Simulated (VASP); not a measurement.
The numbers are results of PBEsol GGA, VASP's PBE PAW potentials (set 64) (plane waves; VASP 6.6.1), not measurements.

VASP ran on this input.

**KPOINTS**
```
Automatic mesh
0
Gamma
12 12 1
0 0 0
```

POSCAR:
```
HfS2 monolayer
1
    3.5906978736    -0.0000000000     0.0000000000
   -1.7953489368     3.1096353806    -0.0000000000
    0.0000000000     0.0000000000    19.0864734858
S Hf
2 1
Direct
  0.6666670000   0.3333330000   0.4243459842
  0.3333330000   0.6666670000   0.5756540158
  0.0000000000   0.0000000000   0.5000000000
```

INCAR:
```
LASPH=.True.   # aspherical one-centre terms
LORBIT=11   # lm-projected
ALGO=Normal
LCHARG=.False.
NELM=100
PREC=Normal
ENCUT=400   # plane-wave cut-off (eV)
EDIFF=1E-6
GGA=PS
LMAXMIX=6   # l cut-off of mixed one-centre charges
ISMEAR=0
LWAVE=.False.
SIGMA=0.05
LREAL=.False.   # projection in real space or not
LVHAR=.True.
NELMIN=4
SYSTEM=HfS2 monolayer
```

POTCAR, in this order: S Hf_pv (PBE.64 set). Program: vasp_std. Read from the step before: WAVECAR.

What VASP printed:

File OUTCAR:
```
 ion  position               nearest neighbor table
   1  0.667  0.333  0.424-   3 2.53   3 2.53   3 2.53
   2  0.333  0.667  0.576-   3 2.53   3 2.53   3 2.53
   3  0.000  0.000  0.500-   1 2.53   2 2.53   2 2.53   1 2.53   1 2.53   2 2.53
  LATTYP: Found a hexagonal cell.
 ALAT       =     3.5906978736
 C/A-ratio  =     5.3155331241
 Subroutine PRICEL returns:
 Original cell was already a primitive cell.
 Subroutine GETGRP returns: Found 12 space group operations
The static configuration has the point symmetry D_3d.
The dynamic configuration has the point symmetry D_3d.
 Subroutine INISYM returns: Found 12 space group operations
 Subroutine IBZKPT returns following result:
 Found     19 irreducible k-points:

 Following reciprocal coordinates:
            Coordinates               Weight
  0.000000  0.000000  0.000000      1.000000
  0.083333 -0.000000  0.000000      6.000000
  0.166667  0.000000  0.000000      6.000000
  0.250000  0.000000  0.000000      6.000000
  0.333333  0.000000  0.000000      6.000000
  0.416667 -0.000000  0.000000      6.000000
  0.500000  0.000000  0.000000      3.000000
  0.083333  0.083333  0.000000      6.000000
  0.166667  0.083333  0.000000     12.000000
  0.250000  0.083333  0.000000     12.000000
  0.333333  0.083333  0.000000     12.000000
  0.416667  0.083333  0.000000     12.000000
  0.166667  0.166667  0.000000      6.000000
  0.250000  0.166667  0.000000     12.000000
  0.333333  0.166667  0.000000     12.000000
  0.416667  0.166667  0.000000      6.000000
  0.250000  0.250000  0.000000      6.000000
  0.333333  0.250000  0.000000     12.000000
  0.333333  0.333333  0.000000      2.000000
   k-points           NKPTS =     19   k-points in BZ     NKDIM =     19   number of bands    NBANDS=     15
   number of dos      NEDOS =    301   number of ions     NIONS =      3
   total plane-waves  NPLWV =  31104
   dimension x,y,z NGX =    18 NGY =   18 NGZ =   96
   dimension x,y,z NGXF=    36 NGYF=   36 NGZF=  192
   ions per type =               2   1
   PREC   = normal    normal or accurate (medium, high low for compatibility)
   ISTART =      1    job   : 0-new  1-cont  2-samecut
   ICHARG =      0    charge: 1-file 2-atom 10-const
   ISPIN  =      1    spin polarized calculation?
   LNONCOLLINEAR =      F non collinear calculations
   LSORBIT =      F    spin-orbit coupling
   INIWAV =      1    electr: 0-lowe 1-rand  2-diag
   ENCUT  =  400.0 eV  29.40 Ry    5.42 a.u.   5.86  5.86 31.13*2*pi/ulx,y,z
   NELM   =    100;   NELMIN=  4; NELMDL=  0     # of ELM steps
   EDIFF  = 0.1E-05   stopping-criterion for ELM
   LREAL  =      F    real-space projection
   NLSPLINE    = F    spline interpolate recip. space projectors
   LMAXMIX     =    6 max onsite mixed and CHGCAR
   VOSKOWN=      0    Vosko Wilk Nusair interpolation
   EDIFFG = 0.1E-04   stopping-criterion for IOM
   NSW    =      0    number of steps for IOM
   NBLOCK =      1;   KBLOCK =      1    inner block; outer block
   IBRION =     -1    ionic relax: 0-MD 1-quasi-New 2-CG
   NFREE  =      0    steps in history (QN), initial steepest desc. (CG)
   ISIF   =      2    stress and relaxation
   ISYM   =      2    0-nonsym 1-usesym 2-fastsym
   TEIN   =    0.0    initial temperature
   TEBEG  =    0.0;   TEEND  =   0.0 temperature during run
   SMASS  =  -3.00    Nose mass-parameter (am)
   PSTRESS=    0.0 pullay stress
   NELECT =      22.0000    total number of electrons
   EFERMI =   0.00;   METHOD = LEGACY
   ISMEAR =     0;   SIGMA  =   0.05  broadening in eV -4-tet -1-fermi 0-gaus
   IALGO  =     38    algorithm
   LDIAG  =      T    sub-space diagonalisation (order eigenvalues)
   IMIX   =      4    mixing-type and parameters
     AMIX     =   0.40;   BMIX     =  1.00
...
```

OSZICAR:
```
       N       E                     dE             d eps       ncg     rms          rms(c)
DAV:   1    -0.240297217344E+02   -0.24030E+02   -0.21708E-04   654   0.168E-01    0.167E-02
DAV:   2    -0.240297166383E+02    0.50961E-05   -0.13570E-05   780   0.210E-02    0.558E-03
DAV:   3    -0.240297154542E+02    0.11842E-05   -0.17961E-06   609   0.704E-03    0.253E-03
DAV:   4    -0.240297147185E+02    0.73565E-06   -0.44834E-07   558   0.370E-03
   1 F= -.24029715E+02 E0= -.24029715E+02  d E =-.176376E-10
```

OUTCAR:
```
------------------------ aborting loop because EDIFF is reached ----------------------------------------
  FORCE on cell =-STRESS in cart. coord.  units (eV):
  Direction    XX          YY          ZZ          XY          YZ          ZX
  --------------------------------------------------------------------------------------
  Total        0.0137047      0.0137047     -0.0107332      0.0000000      0.0000000      0.0000000
  in kB        0.1030306      0.1030306     -0.0806908      0.0000000      0.0000000      0.0000000
  external PRESSURE =       0.0417901 kB  Pullay stress =       0.0000000 kB
  volume of cell :      213.12
      direct lattice vectors                 reciprocal lattice vectors
     3.590697874  0.000000000  0.000000000     0.278497394  0.160790555  0.000000000
    -1.795348937  3.109635381  0.000000000     0.000000000  0.321581111  0.000000000
     0.000000000  0.000000000 19.086473486     0.000000000  0.000000000  0.052393125
  FREE ENERGIE OF THE ION-ELECTRON SYSTEM (eV)
  ---------------------------------------------------
  free  energy   TOTEN  =       -24.0297147185 eV

  energy  without entropy=      -24.0297147185  energy(sigma->0) =      -24.02971472

 total charge

# of ion       s       p       d       tot
------------------------------------------
    1        1.336   2.415   0.000   3.751
    2        1.336   2.415   0.000   3.751
    3        0.317   6.554   1.483   8.355
--------------------------------------------------
tot          2.990  11.384   1.483  15.857
```
(Selected blocks of OUTCAR.)

The cell is a sheet with vacuum, built from HfS2 (1T layered).
